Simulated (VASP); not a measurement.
Elastic constants (GPa) of a crystal from LDA (Ceperley-Alder, Perdew-Zunger), VASP's LDA PAW potentials (set 64) in VASP:

```
       xx     yy    zz     yz     xz     xy
--  -----  -----  ----  -----  -----  -----
xx  128.4   74.6  47.8  -12.6    0.0    0.0
yy   74.6  128.4  47.8   12.6    0.0    0.0
zz   47.8   47.8  80.7    0.0    0.0    0.0
yz  -12.6   12.6   0.0   15.5    0.0    0.0
xz    0.0    0.0   0.0    0.0   15.5  -12.6
xy    0.0    0.0   0.0    0.0  -12.6   26.9
```

Finite-difference elastic constants of metals are sensitive to mesh and smearing; shear constants can be off by tens of GPa.

Work out the Voigt, Reuss and Hill moduli, Young's modulus and Poisson's ratio.

All eigenvalues are positive (smallest 7.4 GPa), so the crystal is stable. K_V = (C11+C22+C33+2(C12+C13+C23))/9 = (337.5 + 2×170.2)/9 = 75.3 GPa; G_V = (337.5 − 170.2 + 3×57.9)/15 = 22.7 GPa. From the compliances, K_R = 68.2 GPa and G_R = 13.6 GPa. Hill: K = 71.8 GPa, G = 18.2 GPa, E = 9KG/(3K+G) = 50.3 GPa, ν = (3K−2G)/(2(3K+G)) = 0.383. K/G = 3.95, above Pugh's 1.75; universal anisotropy A^U = 3.44.

With a density of 8.71 g/cm³, what are the mean sound speeds?

v_l = √((K+4G/3)/ρ) = 3.32 km/s and v_t = √(G/ρ) = 1.45 km/s. The crystal is Te₂Rh (space group P-3m1), trigonal.

The structure comes from a computed database's Te2Rh entry (P-3m1); how it stands against other phases isn't given here. It was relaxed first, which changed the volume by -8 %. The electron count is odd and the run is not spin-polarised, which forces a metal.
